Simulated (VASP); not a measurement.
Here is the system:

```xyz
1
Lattice="-1.6527 1.6444 1.6527 1.6527 -1.6444 1.6527 1.6527 1.6444 -1.6527" Properties=species:S:1:pos:R:3 pbc="T T T"
Nb     0.0000     0.0000     0.0000
```

These are PBE GGA, VASP's PBE PAW potentials (set 64) (plane waves; VASP 6.6.1) values and carry that method's errors. Run with 480 eV cut-off, 14×14×14 Γ-centred mesh, first-order Methfessel-Paxton smearing of 0.10 eV, potentials Nb_sv.

Give the stress tensor in GPa (positive for a compressed cell).

```
1.13  0.00  0.00
0.00  1.74  0.00
0.00  0.00  1.13
```
The pressure is its mean diagonal, 1.33 GPa.

The compound is Nb in the bcc structure. This cell was strained or had an atom moved on purpose.
